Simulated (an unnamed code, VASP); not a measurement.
# Si216O (start site: O_i (bond centre)) in two plane-wave programs

Wanted: the spread between two codes on one cell, functional and k mesh. The cell is taken from a series of runs on this material, whose earlier steps may have relaxed, scaled, displaced or heated it; both programs get it as it stands.

Calculated with the unnamed code; plane waves, with VASP 6.6.1 beside it; LDA.

### Step 1. Set-up

The cell holds 217 atoms: 216 Si and 1 O. Its edges and angles: a = 16.206 Å, b = 16.206 Å, c = 16.206 Å, α = 90.0°, β = 90.0°, γ = 90.0°. It derives from Si (Si (Fd-3m)). Nearest the centre at fractional (0.375, 0.375, 0.375): O217 at 0.30 Å, Si105 at 1.59 Å, Si109 at 1.60 Å, Si31 at 3.03 Å, Si106 at 3.04 Å, Si16 at 3.08 Å, Si108 at 3.08 Å, Si78 at 3.12 Å.

### Step 2. The unnamed code: single point, LDA

The unnamed code runs on its default PAW (the set named soft_2) files.

With cell and atoms fixed, the geometry can't cause a difference; cores, projectors, grids and the points listed under the comparison can.

Input file input.yaml:

```yaml
crystal:
  checkpoint: "../q0.relax_smeared.run"
  host: checkpoint
basis:
  ecutwfc: 420
  xc_grid: 2
hamiltonian:
  xc: lda
kpoints:
  mp_grid: { grid: [1, 1, 1] }
scf:
  occupations: { method: fermi_dirac, width: 0.01 }
  max_iter: 100
output:
  forces: true
  eigenvalues: true
  charged_corrections:
    epsilon: 13.23
    static_epsilon: 13.23
    defect_position: [0.375, 0.375, 0.375]
  eigenstates: { localisation: true }
  populations: true
  band_densities: [{ bands: [v1, v1] }, { bands: [c1, c1] }]
  write_density: true
  write_potential: true
  volumetric_format: npy
checkpoint:
  write: "../q0.point.run"
  compress: false
  write_wavefunctions: false
  write_every: 100000
```

Run with:

```console
$ dft run input.yaml --threads 4 --pin off --max-ram 14131MiB --backend cpu --events-out ev --progress --plain --runs-dir out
```

Numbers of over 12 decimals in the logs are rounded to 6 here.

What it wrote:

```text
crystal.checkpoint: the structure is that of <dir>, a `relax` run, at its step 9: its result, under lda at a charge of 0 e; 217 atoms read, 0 with a starting moment; no density is read with it (checkpoint.read); crystal.structure_sha256 for this input is
Engine: dft, aarch64-unknown-linux-gnu
Pseudopotentials: kind: paw
Pseudopotential: Si, paw, valence charge 4, recommended cutoff 420 eV (normal), Si.paw
Pseudopotential: O, paw, valence charge 6, recommended cutoff 420 eV (normal), O.paw
Functional definition: SPW92
  exchange = slater_x
  correlation = pw_c
Crystal: 217 atoms, lattice volume = 4256.168 Å³
Basis set: ecut = 420 eV, 83119 PW (Γ), exchange–correlation on 240×240×240 points (8 copies of the dense FFT grid, shifted against one another)
Bands: 652, of which v1, the nominal top of the filled ones, is band 435 counted from 1 (434 counted from 0)
Symmetry: 1 space group operations
Space group: P1 (ITA 1), of the structure as read, at distance tolerance 1.6e-4 Å
k-points: 1
Non-local potential: Si, projectors of the file, l = 0: 2, l = 1: 2, l = 2: 2
Non-local potential: O, projectors of the file, l = 0: 2, l = 1: 2, l = 2: 1
PAW form: soft (Blöchl's): semilocal exchange-correlation on the pseudo side does not see the compensation charge
PAW frozen core: Si, regenerated for the run's functional, and the local potential with it (the file was generated under x = pbe(κ = 0.804, μ = 0.219515), c = pbe(β = 0.066725))
PAW frozen core: O, regenerated for the run's functional, and the local potential with it (the file was generated under x = pbe(κ = 0.804, μ = 0.219515), c = pbe(β = 0.066725))
PAW one-centre angular grid: Si, 110 points (default); XC on 64 Gauss nodes
PAW one-centre angular grid: O, 110 points (default); XC on 64 Gauss nodes
Initial density: superposition of atomic densities (neutral atoms: chi_scale 0, normalization atom), corrected by the library's trained network
Initial wavefunctions: pseudopotential atomic-orbital guess
Functional: x = slater, c = lda
SCF iter   1: F=—  HF=-132020.211797 eV  |F-HF|=—  |Δ(HF+E_count)|=         —  Δρ=4.01e-3  dr2=4.47e-1  ethr=1.77e-3  ⟨swp⟩=6.0  Hψ=2992  notcnv=0  defer=142
preconditioner: auto → Resta (q_TF=auto, 2.094 Å⁻¹)  ε∞=5.5  [insulator: Δε(μ)=0.547 eV  Ē_g=7.900 eV  σ=0.010 eV  W_gap=1.00  n_scr=690 (ndim 8)  ℏωp=16.8 eV  f_vac=0.000  D(μ)=0.00/eV (n_scr^D=0)  ε∞_Penn≈5.5]
SCF iter   2: F=—  HF=-132020.128217 eV  |F-HF|=—  |Δ(HF+E_count)|=   8.36e-2  Δρ=2.21e-3  dr2=1.37e-1  ethr=5.14e-5  ⟨swp⟩=2.0  Hψ=1197  notcnv=0  defer=200
SCF iter   3: F=—  HF=-132020.089683 eV  |F-HF|=—  |Δ(HF+E_count)|=   3.85e-2  Δρ=4.71e-4  dr2=7.82e-3  ethr=1.58e-5  ⟨swp⟩=2.0  Hψ=894  notcnv=0  defer=205
SCF iter   4: F=—  HF=-132020.088008 eV  |F-HF|=—  |Δ(HF+E_count)|=   1.67e-3  Δρ=1.22e-4  dr2=6.42e-4  ethr=8.99e-7  ⟨swp⟩=3.0  Hψ=1089  notcnv=0  defer=205
SCF iter   5: F=—  HF=-132020.087940 eV  |F-HF|=—  |Δ(HF+E_count)|=   6.79e-5  Δρ=4.14e-5  dr2=9.19e-5  ethr=7.38e-8  ⟨swp⟩=2.0  Hψ=880  notcnv=0  defer=205
SCF iter   6: F=—  HF=-132020.088375 eV  |F-HF|=—  |Δ(HF+E_count)|=   4.34e-4  Δρ=9.06e-6  dr2=1.01e-5  ethr=1.06e-8  ⟨swp⟩=2.0  Hψ=882  notcnv=0  defer=205
SCF iter   7: F=—  HF=-132020.088375 eV  |F-HF|=—  |Δ(HF+E_count)|=   1.44e-7  Δρ=3.92e-6  dr2=7.68e-7  ethr=1.16e-9  ⟨swp⟩=2.0  Hψ=649  notcnv=0  defer=205
SCF iter   8: F=—  HF=-132020.088375 eV  |F-HF|=—  |Δ(HF+E_count)|=   2.07e-7  Δρ=9.90e-7  dr2=2.02e-7  ethr=1.15e-11  ⟨swp⟩=20.0  Hψ=5670  notcnv=0
SCF iter   9: F=-132020.088375 eV  HF=-132020.088375 eV  |F-HF|=1.11e-9  |Δ(HF+E_count)|=   1.05e-8  Δρ=1.45e-7  dr2=2.22e-9  ethr=1.15e-11  ⟨swp⟩=8.0  Hψ=3075  notcnv=0
SCF 1 converged in 9 iterations: F = -132020.088375 eV  dr2 = 2.22e-9
  greatest PAW one-centre occupation: 0.863 electrons in one spin orbital (limit 2), on the O atom at site 216 (counted from 0), in its partial waves of l = 0
SCF converged after 9 iterations
Free energy (F): -132020.088375 eV
Harris-Foulkes:  -132020.088375 eV  (|F-HF|=1.11e-9)
Internal energy: -132020.088375 eV  (E = F + TS)
E sigma→0 (E₀):  -132020.088375 eV
Fermi energy:    6.505260 eV
--- Per-component energies (eV) ---
  E_band       = 943.280016
  E_kinetic    = 9000.389104
  E_local      = -6727.832768  (includes V_loc(G=0)·N_el)
  E_nonlocal   = 5911.214862
  E_hartree    = 1872.139691
  E_xc         = -11941.970883
  E_vxc        = -10313.710459  (∫ρ·V_xc dr)
  E_paw        = -105167.592518  (= ΣΔE_a)
  E_vpaw       = -671.064649  (= ΣTr[D̂ρ^β])
  E_aug_tail   = 0.003801  (compensation charges beyond the density's cutoff)
  E_ewald      = -24984.752022
  E_core_change = 18.312358  (= ΣΔE_core)
  E_smearing   = -0.000000  (= −TS)
  E_closure    = -0.000000  (closes the sum)
  Σ components = -132020.088375   (vs F -132020.088375, Δ=0.00e0)
--- Forces (eV/Å), atoms counted from 1 ---
[...]
--- Löwdin populations: 217 sites ---
  site symbol       q [e]
     0     Si      3.9634
     1     Si      3.9617
     2     Si      3.9614
     3     Si      3.9615
     4     Si      3.9634
     5     Si      3.9633
     6     Si      3.9632
     7     Si      3.9632
     8     Si      3.9651
     9     Si      3.9637
    10     Si      3.9638
    11     Si      3.9677
    12     Si      3.9636
    13     Si      3.9612
    14     Si      3.9615
    15     Si      3.9962
    16     Si      3.9639
    17     Si      3.9626
    18     Si      3.9626
    19     Si      3.9640
    20     Si      3.9645
    21     Si      3.9643
    22     Si      3.9640
    23     Si      3.9639
[...]
209     Si      3.9637
   210     Si      3.9637
   211     Si      3.9637
   212     Si      3.9634
   213     Si      3.9637
   214     Si      3.9637
   215     Si      3.9637
   216      O      6.7497
  spilling = 0.009208 (of n_electrons = 870.000000)
--- Band densities, each state counted as filled ---
  window                                       electrons  max residual (eV)  cut levels
  bands: [v1, v1]                               2.000000             3.1e-9           1
  bands: [c1, c1]                               2.000000             1.0e-4           0
```

Elapsed: 3 min, on 4 threads of Arm Neoverse V1, shared host; peak memory 6.5 GiB.

In the SCF lines HF is the Harris–Foulkes energy and dr2 the Hartree energy of the density residual, in eV; the loop may stop once dr2 is under the threshold and the program's other checks hold. Hψ counts applications of the Hamiltonian.

### Step 3. VASP: single point, LDA

The same cell, functional (in two slightly different forms), mesh and smearing now go to VASP, with its own data sets.

Lines of VASP's logs that name or quote its potential files are left out.

Input file INCAR:

```
SYSTEM = Si216O
PREC = Accurate
ENCUT = 520
EDIFF = 1E-06
NELM = 120
ISMEAR = -1
SIGMA = 0.01
LREAL = Auto
ALGO = Normal
GGA = CA
NBANDS = 586
LORBIT = 11
LWAVE = .FALSE.
LCHARG = .FALSE.
ISIF = 2
LASPH = .TRUE.
GGA_COMPAT = .FALSE.
EFERMI = MIDGAP
```

Input file POSCAR:

```
Si216O
1.0
   16.2058915075      0.0000000000      0.0000000000
    0.0000000000     16.2058915075      0.0000000000
    0.0000000000      0.0000000000     16.2058915075
Si O
216 1
Direct
    0.9997122985      0.9997576511      0.9996560011
    0.9987911567      0.1660560071      0.1658233790
[... 3 atom lines left out ...]
    0.0817590687      0.2491203922      0.2490546488
    0.2488052992      0.0811782125      0.2486954066
    0.2489846077      0.2489346556      0.0813957024
[... 3 atom lines left out ...]
    0.1619479687      0.1618596474      0.3311999152
[... 2 atom lines left out ...]
    0.2509443710      0.0846208005      0.5828060326
    0.2433301452      0.2441427001      0.4146499945
[... 10 atom lines left out ...]
    0.1639110200      0.3316891413      0.1637727339
[... 3 atom lines left out ...]
    0.2458061701      0.4159755745      0.2459772307
[... 3 atom lines left out ...]
    0.1669549683      0.3333256066      0.4988301146
    0.1669652957      0.4994008829      0.3335806009
    0.0830034352      0.4165937452      0.4164756618
[... 1 atom line left out ...]
    0.2510080065      0.4164140029      0.5826910413
    0.2508576057      0.5832848105      0.4165265491
[... 33 atom lines left out ...]
    0.3308790185      0.1601358593      0.1600931956
[... 3 atom lines left out ...]
    0.4135864927      0.2420335423      0.2415186461
    0.5826982125      0.0846315023      0.2508328623
    0.5827937097      0.2506329462      0.0841600815
[... 1 atom line left out ...]
    0.3335621618      0.1681802714      0.4983978111
[... 1 atom line left out ...]
    0.4980001140      0.1682686763      0.3331189500
    0.4163316517      0.0834784174      0.4162207350
    0.4171431853      0.2520679446      0.5825049662
[... 1 atom line left out ...]
    0.5819940390      0.2522504948      0.4169881457
[... 3 atom lines left out ...]
    0.4995915653      0.1674551938      0.6658935153
[... 5 atom lines left out ...]
    0.3338216054      0.4992685251      0.1673462202
    0.4982022639      0.3331014822      0.1675336927
[... 1 atom line left out ...]
    0.4164623575      0.4164595685      0.0831140805
    0.4168952773      0.5832981238      0.2512127646
    0.5820920585      0.4166391994      0.2516457329
[... 1 atom line left out ...]
    0.3195277685      0.3170333234      0.3182893230
    0.3343242273      0.5044980462      0.5041427439
    0.5083116491      0.3366875510      0.5086293880
    0.5059309316      0.5067223104      0.3353505923
    0.4331227341      0.4305755141      0.4318383552
    0.4185536526      0.5863787076      0.5863833965
    0.5901799321      0.4193580507      0.5900800391
    0.5882317982      0.5881262238      0.4188535735
    0.3337868208      0.3337757885      0.6669557176
[... 2 atom lines left out ...]
    0.5013137256      0.5012526473      0.6687109955
[... 12 atom lines left out ...]
    0.3336446958      0.6672357650      0.3336030879
[... 1 atom line left out ...]
    0.5011081478      0.6684520968      0.5010268645
[... 22 atom lines left out ...]
    0.6656196430      0.1675426191      0.4992678964
[... 15 atom lines left out ...]
    0.6656267731      0.4992977634      0.1672686415
[... 6 atom lines left out ...]
    0.6667760698      0.3338934469      0.3338650405
    0.6690470551      0.5014120406      0.5013949531
[... 38 atom lines left out ...]
    0.3880836004      0.3615688000      0.3755308880
```

Input file KPOINTS:

```
Automatic mesh
0
Gamma
1 1 1
0 0 0
```

PAW data sets: Si and O (LDA family, release 64).

Run with:

```console
$ export OMP_NUM_THREADS=3
$ mpirun -np 1 vasp_gam
```

What it wrote:

```text
[banner, memory and clock lines left out]
running    1 mpi-ranks, on    1 nodes
[...]
Offloading initialized ...    1 GPUs detected
[...]
LDA part: xc-table for (Slater(with rela. corr.)+CA(PZ))
 , standard interpolation
 POSCAR, INCAR and KPOINTS ok, starting setup
[...]
entering main loop
       N       E                     dE             d eps       ncg     rms          rms(c)
DAV:   1     0.425674516944E+04    0.42567E+04   -0.38066E+05  1172   0.132E+03
DAV:   2    -0.722024788174E+03   -0.49788E+04   -0.46462E+04  1472   0.219E+02
DAV:   3    -0.130625072652E+04   -0.58423E+03   -0.56798E+03  1464   0.651E+01
DAV:   4    -0.132418094834E+04   -0.17930E+02   -0.17810E+02  1432   0.135E+01
[...]
DAV:  19    -0.129246811540E+04   -0.46864E-05   -0.41134E-05  1232   0.420E-03    0.146E-02
DAV:  20    -0.129246811249E+04    0.29177E-05   -0.36326E-06   992   0.208E-03    0.867E-03
DAV:  21    -0.129246811210E+04    0.38315E-06   -0.50631E-06   920   0.141E-03
   1 F= -.12924681E+04 E0= -.12924681E+04  d E =-.557313E-11
```

From OUTCAR (step 3):

```text
  FREE ENERGIE OF THE ION-ELECTRON SYSTEM (eV)
  ---------------------------------------------------
  free  energy   TOTEN  =     -1292.4681121022 eV

  energy  without entropy=    -1292.4681121022  energy(sigma->0) =    -1292.46811210
```

The run ends at a pressure of 0.41 GPa, with forces up to 0.092 eV/Å.

### Step 4. Comparison

Known differences besides the potentials themselves: the two LDA forms differ slightly; the cutoff is 420 eV in the unnamed code and 520 eV in VASP (PREC = Accurate, projectors in real space); VASP's log shows a relativistic correction to its local exchange, the unnamed code's none. Total energies have different zeros and are not compared.

Compared:

| quantity | unnamed code | VASP | difference |
| --- | --- | --- | --- |
| gap on the k mesh (eV) | 0.532 | 0.529 | +0.003 |

The largest component of a force difference here is 58 meV/Å. A gap on the mesh is an upper bound, since the band edges may lie between its points.

### Step 5. Summary of results

```
difference in gap on the k mesh (single point, LDA) : 0.0028 eV
```

In words: The difference in gap on the k mesh is 0.0028 eV (single point, LDA), within the 0.08 eV picked in this series as the mark of a large difference. Such differences can come from data sets, numerical settings and the points named under the comparisons, not from the functional's error against experiment.

[Lines on the potential files, build, host, timing and source positions are cut from VASP's logs without a mark.]

[Logs are printed without paths, hosts, clocks, repeated set-up lines and the standing remarks that a program may print on its own settings, such as how far it seeks lower states.]

[Hosts, paths, dates, database ids (printed as entryN), source tags and the programs' standing remarks are cut or masked in the printed files.]

[VASP runs that did not converge can be left out without a line of their own.]
